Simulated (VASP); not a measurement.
Computed with LDA (Ceperley-Alder, Perdew-Zunger), VASP's LDA PAW potentials (set 64) (plane waves; VASP).

VASP ran on this input.

File KPOINTS:
```
Automatic mesh
0
Gamma
9 9 9
0 0 0
```

POSCAR:
```
Ge
1
   -0.0000000000     2.5980202302     2.5980202302
    2.5980202302     0.0000000000     2.5980202302
    2.5980202302     2.5980202302    -0.0000000000
Ge
2
Direct
  0.0000000000   0.0000000000   0.0000000000
  0.2500000000   0.2500000000   0.2500000000
```

INCAR:
```
ALGO = Normal
EDIFF = 1E-6
EDIFFG = -0.02
ENCUT = 500
IBRION = 2
ISIF = 3
ISMEAR = 0
LASPH = T
LCHARG = F
LMAXMIX = 4
LREAL = F
LWAVE = F
NELM = 100
NSW = 40
PREC = Accurate
PSTRESS = 450
SIGMA = 0.05
SYSTEM = Ge
```

POTCAR, in this order: Ge_d (LDA.64 set). Program: vasp_std.

What VASP printed:

### OSZICAR
```
       N       E                     dE             d eps       ncg     rms          rms(c)
DAV:   1     0.153271007742E+03    0.15327E+03   -0.14754E+04  1320   0.443E+03
DAV:   2     0.797312698545E+01   -0.14530E+03   -0.14293E+03  1260   0.518E+02
DAV:   3    -0.950797883986E+01   -0.17481E+02   -0.17343E+02  1362   0.139E+02
DAV:   4    -0.998864937161E+01   -0.48067E+00   -0.47991E+00  1404   0.266E+01
DAV:   5    -0.999670024911E+01   -0.80509E-02   -0.80489E-02  1442   0.342E+00    0.465E+00
DAV:   6    -0.977899183301E+01    0.21771E+00   -0.88205E-02  1368   0.160E+00    0.267E+00
DAV:   7    -0.967611628368E+01    0.10288E+00   -0.15839E-01  1510   0.261E+00    0.176E-01
DAV:   8    -0.967679611060E+01   -0.67983E-03   -0.76947E-03  1380   0.683E-01    0.572E-02
DAV:   9    -0.967679663550E+01   -0.52489E-06   -0.28425E-04  1412   0.126E-01    0.359E-02
DAV:  10    -0.967679276044E+01    0.38751E-05   -0.18701E-05  1610   0.682E-02    0.565E-03
DAV:  11    -0.967679184335E+01    0.91709E-06   -0.16427E-06  1020   0.179E-02
   1 F= 0.17373622E+00 E0= 0.17384044E+00  d E =0.173736E+00
       N       E                     dE             d eps       ncg     rms          rms(c)
DAV:   1    -0.280210359879E+02   -0.18344E+02   -0.19918E+02  1668   0.252E+02    0.305E+01
DAV:   2    -0.113081098189E+02    0.16713E+02   -0.30277E+01  1634   0.258E+02    0.129E+01
DAV:   3    -0.721606360024E+01    0.40920E+01   -0.36027E+00  1826   0.379E+01    0.524E+00
DAV:   4    -0.668836100790E+01    0.52770E+00   -0.37547E-01  1342   0.721E+00    0.236E+00
DAV:   5    -0.667510788468E+01    0.13253E-01   -0.28629E-02  1572   0.389E+00    0.741E-01
DAV:   6    -0.667467930653E+01    0.42858E-03   -0.15345E-03  1760   0.652E-01    0.510E-02
DAV:   7    -0.667465040436E+01    0.28902E-04   -0.15232E-04  1862   0.267E-01    0.725E-03
DAV:   8    -0.667465056540E+01   -0.16104E-06   -0.12903E-05  1508   0.479E-02    0.254E-03
DAV:   9    -0.667465054797E+01    0.17435E-07   -0.63746E-07   802   0.183E-02
   2 F= 0.99516686E+00 E0= 0.99540419E+00  d E =0.821431E+00
       N       E                     dE             d eps       ncg     rms          rms(c)
DAV:   1    -0.194433929019E+02   -0.12769E+02   -0.17464E+02  1400   0.421E+02    0.183E+01
DAV:   2    -0.121206132382E+02    0.73228E+01   -0.99920E+00  1634   0.659E+01    0.968E+00
DAV:   3    -0.935804956584E+01    0.27626E+01   -0.62774E+00  1680   0.495E+01    0.178E+00
DAV:   4    -0.927056550925E+01    0.87484E-01   -0.35308E-01  1736   0.993E+00    0.120E+00
DAV:   5    -0.918557242083E+01    0.84993E-01   -0.15672E-01  1456   0.949E+00    0.408E-01
DAV:   6    -0.918614528724E+01   -0.57287E-03   -0.57858E-03  1286   0.806E-01    0.293E-01
DAV:   7    -0.918594740026E+01    0.19789E-03   -0.12809E-03  1652   0.898E-01    0.277E-02
DAV:   8    -0.918594296240E+01    0.44379E-05   -0.28574E-05  1358   0.645E-02    0.137E-02
DAV:   9    -0.918594243678E+01    0.52562E-06   -0.10965E-06   910   0.222E-02
   3 F= 0.61197028E-01 E0= 0.61317359E-01  d E =-.112539E+00
       N       E                     dE             d eps       ncg     rms          rms(c)
DAV:   1    -0.916263530649E+01    0.23308E-01   -0.33499E-02  1656   0.430E+00    0.304E-01
DAV:   2    -0.916072767241E+01    0.19076E-02   -0.25152E-03  1618   0.123E+00    0.148E-01
DAV:   3    -0.916012232738E+01    0.60535E-03   -0.90168E-04  1650   0.641E-01    0.391E-02
DAV:   4    -0.916007917705E+01    0.43150E-04   -0.12281E-04  1610   0.247E-01    0.823E-03
DAV:   5    -0.916007775131E+01    0.14257E-05   -0.12008E-05  1386   0.808E-02    0.690E-03
DAV:   6    -0.916007763818E+01    0.11313E-06   -0.76234E-07   700   0.202E-02
   4 F= 0.60745116E-01 E0= 0.60863873E-01  d E =-.112991E+00
       N       E                     dE             d eps       ncg     rms          rms(c)
DAV:   1    -0.913874004394E+01    0.21338E-01   -0.26560E-02  1656   0.384E+00    0.272E-01
DAV:   2    -0.913721608108E+01    0.15240E-02   -0.20051E-03  1618   0.110E+00    0.132E-01
DAV:   3    -0.913673284536E+01    0.48324E-03   -0.72092E-04  1650   0.574E-01    0.350E-02
DAV:   4    -0.913669845877E+01    0.34387E-04   -0.98708E-05  1610   0.222E-01    0.736E-03
DAV:   5    -0.913669733133E+01    0.11274E-05   -0.96592E-06  1336   0.726E-02    0.616E-03
DAV:   6    -0.913669723995E+01    0.91375E-07   -0.61998E-07   702   0.182E-02
   5 F= 0.60691020E-01 E0= 0.60808811E-01  d E =-.113045E+00
       N       E                     dE             d eps       ncg     rms          rms(c)
DAV:   1    -0.916700226321E+01   -0.30305E-01   -0.37013E-02  1654   0.456E+00    0.319E-01
DAV:   2    -0.916489527911E+01    0.21070E-02   -0.27646E-03  1618   0.129E+00    0.155E-01
DAV:   3    -0.916422357874E+01    0.67170E-03   -0.10128E-03  1650   0.678E-01    0.407E-02
DAV:   4    -0.916417554397E+01    0.48035E-04   -0.13750E-04  1610   0.263E-01    0.860E-03
DAV:   5    -0.916417409609E+01    0.14479E-05   -0.13874E-05  1392   0.872E-02    0.734E-03
DAV:   6    -0.916417394225E+01    0.15384E-06   -0.92675E-07   712   0.225E-02
   6 F= 0.60788928E-01 E0= 0.60907885E-01  d E =0.979079E-04
       N       E                     dE             d eps       ncg     rms          rms(c)
DAV:   1    -0.914626661696E+01    0.17907E-01   -0.18260E-02  1654   0.318E+00    0.225E-01
DAV:   2    -0.914521776251E+01    0.10489E-02   -0.13798E-03  1618   0.914E-01    0.109E-01
DAV:   3    -0.914488544109E+01    0.33232E-03   -0.49590E-04  1650   0.475E-01    0.289E-02
DAV:   4    -0.914486171502E+01    0.23726E-04   -0.66939E-05  1610   0.183E-01    0.612E-03
DAV:   5    -0.914486092974E+01    0.78527E-06   -0.65360E-06  1298   0.597E-02
   7 F= 0.60672220E-01 E0= 0.60790316E-01  d E =-.187997E-04
       N       E                     dE             d eps       ncg     rms          rms(c)
DAV:   1    -0.915149722546E+01   -0.66355E-02   -0.20053E-03  1660   0.106E+00    0.754E-02
DAV:   2    -0.915138004166E+01    0.11718E-03   -0.15495E-04  1620   0.305E-01    0.366E-02
DAV:   3    -0.915134279800E+01    0.37244E-04   -0.55869E-05  1634   0.159E-01    0.959E-03
DAV:   4    -0.915134006124E+01    0.27368E-05   -0.73995E-06  1574   0.613E-02    0.203E-03
DAV:   5    -0.915133997837E+01    0.82870E-07   -0.67583E-07   638   0.200E-02
   8 F= 0.60686055E-01 E0= 0.60804399E-01  d E =-.496520E-05
       N       E                     dE             d eps       ncg     rms          rms(c)
DAV:   1    -0.914813461947E+01    0.32054E-02   -0.50858E-04  1638   0.530E-01    0.377E-02
DAV:   2    -0.914810507640E+01    0.29543E-04   -0.38951E-05  1618   0.154E-01    0.183E-02
DAV:   3    -0.914809586181E+01    0.92146E-05   -0.14064E-05  1514   0.801E-02    0.479E-03
DAV:   4    -0.914809519209E+01    0.66973E-06   -0.16325E-06   762   0.306E-02
   9 F= 0.60675959E-01 E0= 0.60794165E-01  d E =-.150610E-04
       N       E                     dE             d eps       ncg     rms          rms(c)
DAV:   1    -0.914655308882E+01    0.15428E-02   -0.10930E-04  1516   0.246E-01    0.175E-02
DAV:   2    -0.914654654027E+01    0.65486E-05   -0.84623E-06  1614   0.716E-02    0.858E-03
DAV:   3    -0.914654439517E+01    0.21451E-05   -0.22278E-06   840   0.378E-02    0.149E-03
DAV:   4    -0.914654435041E+01    0.44755E-07   -0.12899E-06   894   0.122E-02
  10 F= 0.60673407E-01 E0= 0.60791562E-01  d E =-.176135E-04
```

OUTCAR:
```
------------------------ aborting loop because EDIFF is reached ----------------------------------------
  FORCE on cell =-STRESS in cart. coord.  units (eV):
  Direction    XX          YY          ZZ          XY          YZ          ZX
  --------------------------------------------------------------------------------------
  Total        9.2093058      9.2093058      9.2093058      0.0000000      0.0000000     -0.0000000
  in kB      450.1020540    450.1020540    450.1020540      0.0000000      0.0000000     -0.0000000
  external PRESSURE =       0.1020540 kB  Pullay stress =     450.0000000 kB
  volume of cell :       32.78
      direct lattice vectors                 reciprocal lattice vectors
    -0.000000000  2.540185870  2.540185870    -0.196835990  0.196835990  0.196835990
     2.540185870  0.000000000  2.540185870     0.196835990 -0.196835990  0.196835990
     2.540185870  2.540185870  0.000000000     0.196835990  0.196835990 -0.196835990
 POSITION                                       TOTAL-FORCE (eV/Angst)
 -----------------------------------------------------------------------------------
      0.00000      0.00000      0.00000        -0.000000     -0.000000     -0.000000
      1.27009      1.27009      1.27009         0.000000      0.000000      0.000000
 -----------------------------------------------------------------------------------
    total drift:                                0.000000      0.000000      0.000000
  FREE ENERGIE OF THE ION-ELECTRON SYSTEM (eV)
  ---------------------------------------------------
  free  energy   TOTEN  =        -9.1465443504 eV

  energy  without entropy=       -9.1463080400  energy(sigma->0) =       -9.14642620
  enthalpy is  TOTEN    =         0.0606734065 eV   P V=        9.2072177569

 reached required accuracy - stopping structural energy minimisation
```
(Selected blocks of OUTCAR.)

File CONTCAR:
```
Ge
   1.00000000000000
    -0.0000000000000000    2.5401858698053839    2.5401858698053839
     2.5401858698053839    0.0000000000000000    2.5401858698053839
     2.5401858698053839    2.5401858698053839    0.0000000000000000
  Ge
     2
Direct
     0.0000000000000000    0.0000000000000000    0.0000000000000000
     0.2500000000000000    0.2500000000000000    0.2500000000000000
```

Energy and stress use the plane-wave basis of the starting cell.

The compound is Ge in the diamond structure. This run relaxes it under an external pressure of 45 GPa, where real germanium has already left this structure for denser metallic phases, so the compressed cell is hypothetical. Symmetry was kept, so distortions that lower it aren't found.
